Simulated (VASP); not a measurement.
Wanted: the native input for a VASP 6.6.1 run.

| Quantity | Value |
| --- | --- |
| Task | relaxation of cell and atoms |
| Functional | PBEsol |
| Potentials or basis | VASP PAW PBE potentials, release 64 (Sc_sv, V_sv, N) |
| Cutoff | 600 eV |
| k mesh | 6 × 6 × 6 |
| Occupations | methfessel-paxton, width 0.1 eV |
| Spin | no spin polarisation |
| Further INCAR settings | LREAL = Auto; ALGO = Normal; EDIFF = 1e-06; IBRION = 2; EDIFFG = -0.01; NSW = 90; ISIF = 3 |

The structure of Sc15VN16 lies in POSCAR:

```
Sc15VN16
1.0
   -4.3189244100      4.3189244100     -4.3189244100
    4.3189244100      4.3189244100      4.3189244100
    4.3189244100     -4.3189244100     -4.3189244100
Sc V N
15 1 16
Direct
    0.2500000000      0.0000000000      0.7500000000
    0.0000000000      0.2500000000      0.7500000000
    0.5000000000      0.0000000000      0.5000000000
    0.7500000000      0.5000000000      0.7500000000
    0.2500000000      0.2500000000      0.5000000000
    0.5000000000      0.7500000000      0.7500000000
    0.0000000000      0.5000000000      0.5000000000
    0.7500000000      0.0000000000      0.2500000000
    0.5000000000      0.2500000000      0.2500000000
    0.7500000000      0.7500000000      0.5000000000
    0.0000000000      0.0000000000      0.0000000000
    0.2500000000      0.5000000000      0.2500000000
    0.0000000000      0.7500000000      0.2500000000
    0.7500000000      0.2500000000      0.0000000000
    0.5000000000      0.5000000000      0.0000000000
    0.2500000000      0.7500000000      0.0000000000
    0.2500000000      0.5000000000      0.7500000000
    0.0000000000      0.7500000000      0.7500000000
    0.5000000000      0.5000000000      0.5000000000
    0.7500000000      0.0000000000      0.7500000000
    0.2500000000      0.7500000000      0.5000000000
    0.5000000000      0.2500000000      0.7500000000
    0.0000000000      0.0000000000      0.5000000000
    0.7500000000      0.5000000000      0.2500000000
    0.5000000000      0.7500000000      0.2500000000
    0.7500000000      0.2500000000      0.5000000000
    0.0000000000      0.5000000000      0.0000000000
    0.2500000000      0.0000000000      0.2500000000
    0.0000000000      0.2500000000      0.2500000000
    0.7500000000      0.7500000000      0.0000000000
    0.5000000000      0.0000000000      0.0000000000
    0.2500000000      0.2500000000      0.0000000000
```

The cell was built by a generator and needn't be a form met in nature.

The input as run:

INCAR

```
PREC = Accurate ; ENCUT = 600
EDIFF = 1E-6 ; ISMEAR = 1
SIGMA = 0.1 ; LREAL = Auto
LASPH = True ; NELM = 80
ALGO = Normal ; ISIF = 3
LWAVE = False ; LCHARG = False
GGA = PS ; IBRION = 2
NSW = 90 ; EDIFFG = -0.01
KPAR = 8
```

KPOINTS

```
regular mesh
0
Gamma
  6 6 6
```

Potentials or basis: VASP PAW PBE potentials, release 64 (Sc_sv, V_sv, N).

Run with:

```sh
$ cat potpaw_PBE.64/Sc_sv/POTCAR potpaw_PBE.64/V_sv/POTCAR potpaw_PBE.64/N/POTCAR > POTCAR
$ mpirun -np 8 vasp_std > vasp.out
```

It gave:

```json
{
  "Relaxed volume": "10.94 Å³/atom",
  "Relaxed cell": "a = 7.691 Å, b = 7.691 Å, c = 7.691 Å, α = 109.47°, β = 109.47°, γ = 109.47°",
  "Space group after relaxing (to 0.05 Å)": "Im-3m (No. 229)",
  "Energy gained by relaxing": "67.6 meV/atom",
  "Ionic steps": "8",
  "Pressure after relaxing": "0.0 GPa",
  "Band gap on the k mesh": "none (metal or under the smearing width)"
}
```

Caveat: the PAW data sets were made with another functional, which shifts forces and pressure a little; the run has no spin polarisation.

It took 27 min on 8 MPI ranks on AMD EPYC 9R45 96-Core Processor (Zen 5) (shared host), peak memory 1 GiB a rank.
